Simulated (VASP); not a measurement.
A cell of Y (hcp) near equilibrium:

```xyz
2
Lattice="1.8284 -3.1669 0.0000 1.8284 3.1669 0.0000 0.0000 0.0000 5.6438" Properties=species:S:1:pos:R:3 pbc="T T T"
Y      1.8284     1.0556     1.4110
Y      1.8284    -1.0556     4.2329
```

Method: PBE GGA, VASP's PBE PAW potentials (set 64) (plane waves; VASP 6.6.1).

```csv
run,ΔE (meV/atom),σxx,σyy,σzz,"largest shear component, with its sign (GPa)",largest force (eV/Å)
as it is,0.0,0.02,0.02,0.02,0.00,0.000
after one change,0.9,0.02,0.00,0.04,-0.19,0.072
```
Stress is in GPa, positive when the cell is compressed.

Task: What was changed between the two runs?
(A) atom 2 (Y) moved by 0.050 Å along x
(B) biaxial strain of -3.0 % in the yz plane
(C) uniaxial strain of -4.0 % along y with the ions relaxed
(D) biaxial strain of +4.0 % in the yz plane

Result: A, atom 2 (Y) moved by 0.050 Å along x

The compound is Y in the hcp structure.
